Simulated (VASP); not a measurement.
These are LDA (Ceperley-Alder, Perdew-Zunger), VASP's LDA PAW potentials (set 64) (plane waves; VASP) values and carry that method's errors.

The input files of a VASP run:

**INCAR**
```
ALGO = Normal
EDIFF = 1E-7
ENCUT = 520
ICHARG = 11
ISMEAR = 0
LASPH = .True.
LCHARG = .False.
LMAXMIX = 6
LORBIT = 11
LREAL = .False.
LWAVE = .False.
NELM = 100
PREC = Accurate
SIGMA = 0.05
SYSTEM = OsO2
```

### POSCAR
```
OsO2
1
    4.4353103488    -0.0000000000     0.0000000000
    0.0000000000     4.4353103488     0.0000000000
    0.0000000000     0.0000000000     3.1791919855
Os O
2 4
Direct
  0.0000000000   0.0000000000   0.0000000000
  0.5000000000   0.5000000000   0.5000000000
  0.3090441076   0.3090441076   0.0000000000
  0.6909558924   0.6909558924   0.0000000000
  0.1909558924   0.8090441076   0.5000000000
  0.8090441076   0.1909558924   0.5000000000
```

**KPOINTS**
```
k-points along high-symmetry lines
10
Line-mode
Reciprocal
  0.000000   0.000000   0.000000 ! GAMMA
  0.000000   0.500000   0.000000 ! X

  0.000000   0.500000   0.000000 ! X
  0.500000   0.500000   0.000000 ! M

  0.500000   0.500000   0.000000 ! M
  0.000000   0.000000   0.000000 ! GAMMA

  0.000000   0.000000   0.000000 ! GAMMA
  0.000000   0.000000   0.500000 ! Z

  0.000000   0.000000   0.500000 ! Z
  0.000000   0.500000   0.500000 ! R

  0.000000   0.500000   0.500000 ! R
  0.500000   0.500000   0.500000 ! A

  0.500000   0.500000   0.500000 ! A
  0.000000   0.000000   0.500000 ! Z

  0.000000   0.500000   0.000000 ! X
  0.000000   0.500000   0.500000 ! R

  0.500000   0.500000   0.000000 ! M
  0.500000   0.500000   0.500000 ! A
```

POTCAR, in this order: Os O (LDA.64 set). Program: vasp_std. Read from the step before: CHGCAR.

What VASP printed:

OUTCAR:
```
 ion  position               nearest neighbor table
   1  0.000  0.000  0.000-   3 1.94   4 1.94   5 1.99   6 1.99   5 1.99   6 1.99
   2  0.500  0.500  0.500-   5 1.94   6 1.94   3 1.99   4 1.99   3 1.99   4 1.99
   3  0.309  0.309  0.000-   1 1.94   2 1.99   2 1.99
   4  0.691  0.691  0.000-   1 1.94   2 1.99   2 1.99
   5  0.191  0.809  0.500-   2 1.94   1 1.99   1 1.99
   6  0.809  0.191  0.500-   2 1.94   1 1.99   1 1.99
  LATTYP: Found a simple tetragonal cell.
 ALAT       =     4.4353103488
 C/A-ratio  =     0.7167913259
 Subroutine PRICEL returns:
 Original cell was already a primitive cell.
 Subroutine GETGRP returns: Found 16 space group operations
The static configuration has the point symmetry D_2h.
 The point group associated with its full space group is D_4h.
The dynamic configuration has the point symmetry D_2h.
 Subroutine INISYM returns: Found 16 space group operations
   k-points           NKPTS =     90   k-points in BZ     NKDIM =     90   number of bands    NBANDS=     24
   number of dos      NEDOS =    301   number of ions     NIONS =      6
   total plane-waves  NPLWV =  31104
   dimension x,y,z NGX =    36 NGY =   36 NGZ =   24
   dimension x,y,z NGXF=    72 NGYF=   72 NGZF=   48
   ions per type =               2   4
   PREC   = accura    normal or accurate (medium, high low for compatibility)
   ISTART =      0    job   : 0-new  1-cont  2-samecut
   ICHARG =     11    charge: 1-file 2-atom 10-const
   ISPIN  =      1    spin polarized calculation?
   LNONCOLLINEAR =      F non collinear calculations
   LSORBIT =      F    spin-orbit coupling
   INIWAV =      1    electr: 0-lowe 1-rand  2-diag
   ENCUT  =  520.0 eV  38.22 Ry    6.18 a.u.   8.25  8.25  5.91*2*pi/ulx,y,z
   NELM   =    100;   NELMIN=  2; NELMDL= -5     # of ELM steps
   EDIFF  = 0.1E-06   stopping-criterion for ELM
   LREAL  =      F    real-space projection
   NLSPLINE    = F    spline interpolate recip. space projectors
   LMAXMIX     =    6 max onsite mixed and CHGCAR
   VOSKOWN=      0    Vosko Wilk Nusair interpolation
   EDIFFG = 0.1E-05   stopping-criterion for IOM
   NSW    =      0    number of steps for IOM
   NBLOCK =      1;   KBLOCK =      1    inner block; outer block
...
```

File OSZICAR:
```
       N       E                     dE             d eps       ncg     rms          rms(c)
DAV:   1     0.308525030781E+03    0.30853E+03   -0.21839E+04  4416   0.163E+03
DAV:   2    -0.288521632408E+02   -0.33738E+03   -0.33090E+03  5040   0.479E+02
DAV:   3    -0.537072187315E+02   -0.24855E+02   -0.24121E+02  5904   0.110E+02
DAV:   4    -0.542213509169E+02   -0.51413E+00   -0.50161E+00  5144   0.169E+01
DAV:   5    -0.542364462437E+02   -0.15095E-01   -0.15090E-01  5952   0.238E+00
DAV:   6    -0.542367748661E+02   -0.32862E-03   -0.32859E-03  5216   0.322E-01
DAV:   7    -0.542367819653E+02   -0.70993E-05   -0.70993E-05  5992   0.427E-02
DAV:   8    -0.542367822511E+02   -0.28579E-06   -0.28545E-06  4816   0.667E-03
DAV:   9    -0.542367822601E+02   -0.89162E-08   -0.89490E-08  4600   0.118E-03
   1 F= -.54236782E+02 E0= -.54235494E+02  d E =-.257638E-02
```

OUTCAR:
```
 val. band max:        5.8277005516   @ k =   0.0000   0.5000   0.2222

 cond. band min:       5.8360551025   @ k =   0.0556   0.0556   0.5000



 k-point     1 :       0.0000    0.0000    0.0000
  band No.  band energies     occupation
      1     -15.3731      2.00000
      2     -14.1002      2.00000
      3     -12.8509      2.00000
      4     -12.8509      2.00000
      5      -4.0380      2.00000
      6      -3.7759      2.00000
      7      -2.3354      2.00000
      8      -2.0471      2.00000
      9      -2.0471      2.00000
     10       0.5334      2.00000
     11       0.8601      2.00000
     12       0.8601      2.00000
     13       2.1694      2.00000
     14       2.7666      2.00000
     15       2.7666      2.00000
     16       3.2340      2.00000
     17       4.3834      2.00000
     18       4.4876      2.00000
     19       4.4876      2.00000
     20       4.5662      2.00000
     21       4.7294      2.00000
     22       8.1309      0.00000
     23       8.1431      0.00000
     24      10.4572      0.00000

 k-point     2 :       0.0000    0.0556    0.0000
  band No.  band energies     occupation
      1     -15.3595      2.00000
      2     -14.0967      2.00000
      3     -12.8714      2.00000
      4     -12.8605      2.00000
      5      -4.0029      2.00000
      6      -3.7492      2.00000
      7      -2.3125      2.00000
      8      -2.0443      2.00000
      9      -2.0421      2.00000
     10       0.5242      2.00000
     11       0.8115      2.00000
     12       0.8355      2.00000
     13       2.1199      2.00000
     14       2.6858      2.00000
     15       2.7166      2.00000
     16       3.2266      2.00000
     17       4.4162      2.00000
     18       4.5153      2.00000
     19       4.5365      2.00000
     20       4.6060      2.00000
     21       4.7709      2.00000
     22       8.1115      0.00000
     23       8.1801      0.00000
     24      10.5105      0.00000

...
```

The density is held fixed in this step, so its total energy and stress have no physical meaning. Unless said otherwise, spin-orbit coupling is left out, though it shifts the bands of the heavy elements here.

The structure comes from a computed database's OsO2 entry (P4_2/mnm); how it stands against other phases isn't given here. It was relaxed first.
